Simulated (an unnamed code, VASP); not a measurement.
# Cross-check of As2S3 (arsenic sulfide glass) between VASP and the unnamed code, part 2 of 2

Wanted: the spread between two codes on one cell, functional and k mesh. Of the first pair: The structure shown is the start of the unnamed-code relaxation below; VASP solves that cell, so the two are compared at the walk's first step.

VASP 6.6.1 and the unnamed code.

So far: The starting structure; the unnamed code: relaxation, r2SCAN with rVV10.

## (3) VASP: single point, r2SCAN with rVV10, start cell, pair 1

Level of this step: r2SCAN with rVV10; plane waves and PAW (As, S) (VASP).

The same cell, functional, mesh and smearing now go to VASP, with its own data sets.

Lines of VASP's logs that name or quote its potential files are left out.

File INCAR:

```
SYSTEM = As2S3
PREC = Accurate
ENCUT = 440
EDIFF = 1E-06
NELM = 120
ISMEAR = -1
SIGMA = 0.05
LREAL = Auto
ALGO = Normal
METAGGA = R2SCAN
LUSE_VDW = .TRUE.
IVDW_NL = 2
BPARAM = 11.95
CPARAM = 0.0093
LASPH = .TRUE.
NBANDS = 176
LORBIT = 11
LWAVE = .FALSE.
LCHARG = .FALSE.
ISIF = 2
GGA_COMPAT = .FALSE.
EFERMI = MIDGAP
LMIXTAU = .TRUE.
NCORE = 2
```

File POSCAR:

```
As2S3
1.0
   11.3858300000      0.0000000000      0.0000000000
    0.0000000000     11.4199500000      0.0000000000
    0.0000000000      0.0000000000     11.8968200000
As S
20 30
Direct
    0.4199781658      0.8670440764      0.0845183839
    0.9132140564      0.1677240268      0.5058494623
    0.5719126318      0.3183376460      0.5134481315
    0.1623684878      0.7518071445      0.4090504858
    0.2764576671      0.4377514788      0.4007877735
    0.0318202538      0.0545711671      0.3677957639
    0.9417934397      0.3517090705      0.9136138901
    0.2296802253      0.4851509858      0.9851287991
    0.8470177405      0.5564998095      0.6998929126
    0.3747113737      0.3229698904      0.0279402395
    0.7900521965      0.8056164869      0.4811874097
    0.7996781965      0.7727792153      0.9341319781
    0.1376008600      0.4805099847      0.5739516947
    0.0667496353      0.8822017610      0.7649523150
    0.5919287395      0.2883900542      0.8058287845
    0.6273938747      0.5057027395      0.7418789223
    0.3074698990      0.7612730353      0.5735902535
    0.9138200728      0.1255522135      0.9168164266
    0.1843958675      0.0210158538      0.0007565047
    0.6793971103      0.9118078450      0.2428968413
    0.1406660735      0.3419892381      0.8781170094
    0.7025223458      0.6734617927      0.0466511219
    0.2495118933      0.5988992947      0.6747769572
    0.0152909362      0.8942596071      0.4829778042
    0.8764578428      0.3537931427      0.7323133409
    0.0448013013      0.0873208727      0.7782920142
    0.7711515103      0.7061502021      0.3320803374
    0.3410642878      0.6057819868      0.3494967563
    0.5475226663      0.0180123381      0.0400527200
    0.1255420114      0.4940476972      0.1522003359
    0.6896291267      0.9693037185      0.4295433570
    0.1115509366      0.1822162094      0.4951070958
    0.0391627137      0.6046523846      0.4621487086
    0.5657734219      0.5118060937      0.5604018553
    0.9387809233      0.6250465195      0.8474113250
    0.1099261099      0.8417112159      0.9486988960
    0.8631166986      0.3404305623      0.4133625624
    0.0210963979      0.1029076309      0.0801726848
    0.5900316446      0.0902368224      0.1932365119
    0.4165704213      0.2936527743      0.3897091828
    0.6676105299      0.7836461631      0.7682389075
    0.1509595699      0.3594236402      0.2616161294
    0.2649960521      0.9661776102      0.1685828650
    0.3987588081      0.2837227834      0.8366101193
    0.2555984061      0.9060197286      0.6939417424
    0.5350510239      0.6716579320      0.8050470630
    0.6546031339      0.3228297847      0.9852716945
    0.5347875385      0.4431805743      0.0433813406
    0.5030024162      0.8088739443      0.2459901049
    0.6934584479      0.3174882552      0.3582890218
```

File KPOINTS:

```
Automatic mesh
0
Gamma
1 1 1
0 0 0
```

Potentials, in the order of the species: As and S (PBE family, release 64).

The run is started by

```sh
> mpirun -np 8 vasp_gam
```

Numbers of over 12 decimals in the logs are rounded to 6 here.

The log of the run:

```text
[banner, memory and clock lines left out]
running    8 mpi-ranks, on    1 nodes
[...]
|                                                                             |
|               ----> ADVICE to this user running VASP <----                  |
|                                                                             |
|     You have switched on vdW-DFT.                                           |
|     This routine was written and supplied by Jiri Klimes. We recommend      |
|     that you carefully read and cite the following publications:            |
|       J. Klimes, D.R. Bowler, A. Michelides                                 |
|          J. Phys.: Cond Matt. 22 022201 (2010)                              |
|       J. Klimes, D.R. Bowler, A. Michelides                                 |
|          Phys. Rev. B. 83, 195131 (2011)                                    |
|     and references therein.                                                 |
|                                                                             |

[...]
DAV:  18    -0.528503200156E+03   -0.10643E-02   -0.10204E-03   392   0.114E-01    0.114E-01
Total rVV10 correction in eV:      8.0750716   332.5373111
DAV:  19    -0.528503488309E+03   -0.28815E-03   -0.37139E-04   400   0.583E-02    0.547E-02
Total rVV10 correction in eV:      8.0763746   332.5373111
DAV:  20    -0.528503799504E+03   -0.31119E-03   -0.23137E-04   400   0.538E-02    0.340E-02
Total rVV10 correction in eV:      8.0769485   332.5373111
DAV:  21    -0.528503919446E+03   -0.11994E-03   -0.78486E-05   392   0.271E-02    0.200E-02
Total rVV10 correction in eV:      8.0773669   332.5373111
DAV:  22    -0.528503908884E+03    0.10562E-04   -0.41302E-05   384   0.229E-02    0.159E-02
Total rVV10 correction in eV:      8.0782234   332.5373111
DAV:  23    -0.528503947755E+03   -0.38872E-04   -0.66177E-05   384   0.283E-02    0.126E-02
Total rVV10 correction in eV:      8.0783654   332.5373111
DAV:  24    -0.528503964916E+03   -0.17161E-04   -0.15621E-05   400   0.144E-02    0.102E-02
Total rVV10 correction in eV:      8.0783696   332.5373111
DAV:  25    -0.528503965537E+03   -0.62075E-06   -0.18322E-06   296   0.382E-03
Total rVV10 correction in eV:      8.0784818   332.5373111
Total rVV10 correction in eV:      8.0784390   332.5373111
   1 F= -.52850397E+03 E0= -.52850395E+03  d E =-.330677E-04
```

Hardware: 8 MPI ranks of AMD EPYC 9R45 (Zen 5), shared host.

From OUTCAR (step 3):

```text
  Total      -17.9041068    -18.8756101    -18.4284361      2.2019958     -1.5910350     -0.7277643
  in kB      -18.5440015    -19.5502264    -19.0870704      2.2806954     -1.6478988     -0.7537747
  external PRESSURE =     -19.0604328 kB  Pullay stress =       0.0000000 kB

 POSITION                                       TOTAL-FORCE (eV/Angst)
 -----------------------------------------------------------------------------------
      4.78180      9.90160      1.00550         0.059392      0.136339      0.194412
     10.39770      1.91540      6.01800         0.238847      0.072018     -0.201785
      6.51170      3.63540      6.10840         0.001827      0.156204     -0.232228
      1.84870      8.58560      4.86640        -0.063771     -0.033264      0.168105
      3.14770      4.99910      4.76810         0.116709      0.201398     -0.156266
      0.36230      0.62320      4.37560        -0.038052      0.064335      0.343692
     10.72310      4.01650     10.86910         0.146502     -0.173853     -0.216056
      2.61510      5.54040     11.71990        -0.060935     -0.243040      0.051795
      9.64400      6.35520      8.32650         0.040964     -0.135591      0.280083
      4.26640      3.68830      0.33240         0.103720      0.201396     -0.102735
      8.99540      9.20010      5.72460        -0.091913     -0.093353     -0.318687
      9.10500      8.82510     11.11320        -0.278485     -0.250212      0.158264
      1.56670      5.48740      6.82820         0.107313      0.242266     -0.114678
      0.76000     10.07470      9.10050         0.134517      0.118323      0.132771
[...]
-----------------------------------------------------------------------------------
    total drift:                               -0.011610      0.003392      0.001504

  FREE ENERGIE OF THE ION-ELECTRON SYSTEM (eV)
  ---------------------------------------------------
  free  energy   TOTEN  =      -528.5039655367 eV

  energy  without entropy=     -528.5039324690  energy(sigma->0) =     -528.50394900

[... 3 further parts left out ...]
[key lines of the parts left out:]
E-fermi :   1.4584
```

The run ends at a pressure of -1.91 GPa, with forces up to 0.50 eV/Å.

## (4) Comparison

Known differences besides the potentials themselves: VASP keeps PBE cores, the unnamed code makes them for the functional; the data sets hold 480 valence electrons in the unnamed code (on its default PAW (the set named soft_2) files) and 280 in VASP; the cutoff is 500 eV in the unnamed code and 440 eV in VASP (PREC = Accurate, projectors in real space). Total energies have different zeros and are not compared.

Forces on 9 of the 50 atoms, those with the largest forces and the largest differences (eV/Å; atoms numbered as in POSCAR):

```tsv
atom	unnamed code x, y, z	VASP x, y, z
As6	-0.054, 0.077, 0.379	-0.038, 0.064, 0.344
As12	-0.277, -0.258, 0.152	-0.278, -0.250, 0.158
S22	0.250, 0.224, -0.328	0.251, 0.224, -0.332
S27	0.051, 0.216, 0.356	0.054, 0.221, 0.362
S28	-0.143, -0.446, 0.105	-0.150, -0.465, 0.111
S41	-0.109, -0.149, 0.150	-0.201, -0.223, 0.177
S46	0.263, -0.060, -0.107	0.352, 0.004, -0.137
S47	-0.173, 0.096, -0.139	-0.252, 0.167, -0.102
S48	-0.105, -0.282, -0.095	-0.036, -0.350, -0.132
```

The forces differ by 30 meV/Å r.m.s., which is 17.2 % of the r.m.s. force of 0.172 eV/Å (both taken over all components).

## (5) the unnamed code: relaxation, r2SCAN with rVV10

This run makes the geometry at which the two programs are then compared. The cell compared in this pair holds 1353.20 Å³, against 1546.89 Å³ for the pair before.

The structure compared here is the end of the unnamed-code relaxation.

This is the run of step 2 again, met here at its other cell.

## (6) VASP: single point, r2SCAN with rVV10, cell relaxed in part, pair 2

The same cell, functional, mesh and smearing now go to VASP, with its own data sets.

Changes to INCAR since step 3:

```diff
@@ -2,3 +2,3 @@
 PREC = Accurate
-ENCUT = 440
+ENCUT = 550
 EDIFF = 1E-06
```

File POSCAR:

```
As2S3
1.0
   11.0470130000      0.0000000000      0.0000000000
    0.0000000000     10.8616420000      0.0000000000
    0.0000000000      0.0000000000     11.2777160000
As S
20 30
Direct
    0.4187400000      0.8550500000      0.0769700000
    0.9124200000      0.1748800000      0.4953700000
    0.5755100000      0.3061500000      0.5105400000
    0.1762800000      0.7471900000      0.3959400000
    0.2762300000      0.4218400000      0.4071600000
    0.0499900000      0.0666100000      0.3590300000
    0.9238800000      0.3558600000      0.9161200000
    0.2125100000      0.4948000000      0.9950900000
    0.8360700000      0.5596400000      0.6850100000
    0.3593300000      0.3278200000      0.0467100000
    0.7997900000      0.8052100000      0.4934100000
    0.8126000000      0.7733200000      0.9389700000
    0.1483100000      0.4812700000      0.5926800000
    0.0795900000      0.8825300000      0.7496500000
    0.5847400000      0.2852300000      0.8223900000
    0.6194700000      0.5092100000      0.7508400000
    0.3271800000      0.7703100000      0.5653000000
    0.8942800000      0.1189300000      0.9167400000
    0.1819000000      0.0331500000      0.0004200000
    0.6921000000      0.8994900000      0.2373600000
    0.1258800000      0.3466900000      0.8797700000
    0.7212200000      0.6522900000      0.0472900000
    0.2614100000      0.6149300000      0.6872900000
    0.0246300000      0.8961200000      0.4713400000
    0.8633500000      0.3503000000      0.7240000000
    0.0305500000      0.0907800000      0.7706000000
    0.7712200000      0.6881300000      0.3475800000
    0.3510000000      0.5863000000      0.3366200000
    0.5594800000      0.9991700000      0.0166700000
    0.0991200000      0.4947500000      0.1646800000
    0.6971200000      0.9719600000      0.4280800000
    0.1157700000      0.1892300000      0.5096300000
    0.0479600000      0.6020000000      0.4662200000
    0.5461200000      0.5051700000      0.5642900000
    0.9470800000      0.6303500000      0.8294200000
    0.1292300000      0.8405000000      0.9415800000
    0.8632700000      0.3581500000      0.4032900000
    0.0030900000      0.0900500000      0.0860400000
    0.6066400000      0.0835800000      0.1719600000
    0.4117300000      0.2663600000      0.3904500000
    0.6692300000      0.8007800000      0.7716600000
    0.1342800000      0.3492600000      0.2712500000
    0.2778500000      0.9772700000      0.1704500000
    0.3866600000      0.2835600000      0.8464100000
    0.2699300000      0.9305000000      0.6773200000
    0.5306700000      0.6884600000      0.8114500000
    0.6435400000      0.3308900000      0.0082000000
    0.5173800000      0.4585100000      0.0601100000
    0.5096400000      0.7971700000      0.2436500000
    0.6904800000      0.3254300000      0.3447500000
```

KPOINTS is that of step 3.

The run is started by

```sh
> mpirun -np 8 vasp_gam
```

The log of the run:

```text
[banner, memory and clock lines left out]
running    8 mpi-ranks, on    1 nodes
[...]
[... a notice as in an earlier step ...]

 [... a notice as in an earlier step ...]

 LDA part: xc-table for (None), standard interpolation
 POSCAR, INCAR and KPOINTS ok, starting setup
[...]
entering main loop
       N       E                     dE             d eps       ncg     rms          rms(c)
Total rVV10 correction in eV:      6.8210346   332.5373125
DAV:   1     0.200972696608E+04    0.20097E+04   -0.13582E+05   352   0.151E+03
DAV:   2    -0.279290858459E+03   -0.22890E+04   -0.22035E+04   448   0.262E+02
DAV:   3    -0.578734669550E+03   -0.29944E+03   -0.29407E+03   416   0.962E+01
DAV:   4    -0.591295846857E+03   -0.12561E+02   -0.12446E+02   464   0.213E+01
DAV:   5    -0.591675670098E+03   -0.37982E+00   -0.37890E+00   488   0.378E+00    0.464E+01
Total rVV10 correction in eV:      6.9694385   332.5373132
DAV:   6    -0.569811780140E+03    0.21864E+02   -0.17086E+01   432   0.951E+00    0.349E+01
[...]
DAV:  15    -0.529348445810E+03   -0.57460E-02   -0.60523E-03   384   0.228E-01    0.119E-01
Total rVV10 correction in eV:      7.2924202   332.5373132
DAV:  16    -0.529348477722E+03   -0.31913E-04   -0.31276E-03   400   0.185E-01    0.120E-01
Total rVV10 correction in eV:      7.2922666   332.5373132
DAV:  17    -0.529349475770E+03   -0.99805E-03   -0.55559E-04   424   0.844E-02    0.953E-02
Total rVV10 correction in eV:      7.2934713   332.5373132
DAV:  18    -0.529349328620E+03    0.14715E-03   -0.22575E-04   384   0.541E-02    0.752E-02
Total rVV10 correction in eV:      7.2942457   332.5373132
DAV:  19    -0.529349861289E+03   -0.53267E-03   -0.48955E-04   384   0.831E-02    0.347E-02
Total rVV10 correction in eV:      7.2950452   332.5373132
DAV:  20    -0.529349955698E+03   -0.94408E-04   -0.10666E-04   400   0.339E-02    0.219E-02
Total rVV10 correction in eV:      7.2952457   332.5373132
DAV:  21    -0.529349958798E+03   -0.31001E-05   -0.11833E-05   432   0.100E-02    0.180E-02
Total rVV10 correction in eV:      7.2952475   332.5373132
DAV:  22    -0.529349958012E+03    0.78602E-06   -0.41017E-06   336   0.813E-03
Total rVV10 correction in eV:      7.2957551   332.5373132
Total rVV10 correction in eV:      7.2956457   332.5373132
   1 F= -.52934996E+03 E0= -.52934995E+03  d E =-.111129E-04
```

OUTCAR, selected parts (step 6):

```text
  Total       -0.5742154     -0.2613947     -0.4536560      2.6168477     -2.1107251      0.1498773
  in kB       -0.6798670     -0.3094895     -0.5371255      3.0983290     -2.4990834      0.1774537
  external PRESSURE =      -0.5088273 kB  Pullay stress =       0.0000000 kB

 POSITION                                       TOTAL-FORCE (eV/Angst)
 -----------------------------------------------------------------------------------
      4.62583      9.28725      0.86805         0.024408     -0.000154     -0.025449
     10.07952      1.89948      5.58664        -0.021450      0.010744      0.016168
      6.35767      3.32529      5.75773        -0.001723     -0.023044      0.010802
      1.94737      8.11571      4.46530        -0.021270      0.019814     -0.018004
      3.05152      4.58188      4.59183         0.002580     -0.005978     -0.019180
      0.55224      0.72349      4.04904         0.029373      0.023342     -0.012076
     10.20611      3.86522     10.33174         0.022846     -0.005167      0.008670
      2.34760      5.37434     11.22234        -0.009006      0.045483     -0.020910
      9.23608      6.07861      7.72535         0.007272     -0.002880     -0.009635
      3.96952      3.56066      0.52678         0.004768     -0.032030      0.012577
      8.83529      8.74590      5.56454        -0.003451     -0.013708     -0.023768
      8.97680      8.39952     10.58944        -0.016293      0.023489      0.024791
      1.63838      5.22738      6.68408        -0.004966     -0.006093     -0.000550
      0.87923      9.58572      8.45434        -0.007033     -0.010773      0.004709
[...]
-----------------------------------------------------------------------------------
    total drift:                                0.007759     -0.013992     -0.000014

  FREE ENERGIE OF THE ION-ELECTRON SYSTEM (eV)
  ---------------------------------------------------
  free  energy   TOTEN  =      -529.3499580120 eV

  energy  without entropy=     -529.3499468991  energy(sigma->0) =     -529.34995246

[... 1 part as in an earlier step ...]

[... 2 further parts left out ...]
[key lines of the parts left out:]
E-fermi :   2.4966
```

The run ends at a pressure of -0.05 GPa, with forces up to 0.15 eV/Å.

## (7) Comparison

What differs besides the data sets and the points named for the pairs above, as far as they apply: the data sets hold 480 valence electrons in the unnamed code (on its default PAW (the set named soft_2) files) and 280 in VASP; the cutoff is 500 eV in the unnamed code and 550 eV in VASP (PREC = Accurate, projectors in real space). Total energies have different zeros and are not compared.

Compared:

```tsv
quantity	unnamed code	VASP	difference
pressure (GPa)	-0.02	-0.05	+0.03
gap on the k mesh (eV)	1.237	1.245	-0.008
```

Forces on 8 of the 50 atoms, those with the largest forces and the largest differences (eV/Å; atoms numbered as in POSCAR):

```tsv
atom	unnamed code x, y, z	VASP x, y, z
S29	-0.007, 0.002, 0.000	0.020, 0.050, 0.098
S30	0.003, 0.019, -0.007	0.019, -0.072, 0.067
S37	0.000, -0.005, -0.003	-0.104, -0.015, -0.047
S41	-0.017, -0.021, -0.001	-0.117, -0.095, 0.025
S46	0.011, 0.003, 0.010	0.106, 0.069, -0.020
S47	-0.013, 0.010, 0.023	-0.093, 0.087, 0.053
S48	0.021, 0.004, -0.005	0.094, -0.066, -0.038
S50	0.012, 0.005, 0.006	0.115, 0.030, 0.040
```

The forces differ by 31 meV/Å r.m.s., which is 90.8 % of the r.m.s. force of 0.034 eV/Å (both taken over all components). A gap on the mesh is an upper bound, since the band edges may lie between its points.

## (8) Outcome

| Quantity | Value |
| --- | --- |
| r.m.s. force difference (single point, r2SCAN with rVV10, start cell, pair 1) | 30 meV/Å |
| r.m.s. force difference (single point, r2SCAN with rVV10, cell relaxed in part, pair 2) | 31 meV/Å |

What this shows: The r.m.s. force difference is 31 meV/Å (single point, r2SCAN with rVV10, cell relaxed in part, pair 2), beyond the 12 meV/Å picked in this series as the mark of a large difference. The data sets hold unlike numbers of valence electrons (480 in the unnamed code and 280 in VASP), so part of the differences may come from the potentials. What causes the difference of the single point, r2SCAN with rVV10, start cell, pair 1 pair stays open here. What causes the difference of the single point, r2SCAN with rVV10, cell relaxed in part, pair 2 pair stays open here. How closely two codes agree says nothing of how well the functional describes the real material.

[Lines on the potential files, build, host, timing and source positions are cut from VASP's logs without a mark.]

[Logs are printed without paths, hosts, clocks, repeated set-up lines and the standing remarks that a program may print on its own settings, such as how far it seeks lower states.]

[Hosts, paths, dates, database ids (printed as entryN), source tags and the programs' standing remarks are cut or masked in the printed files.]

[VASP runs that did not converge can be left out without a line of their own.]
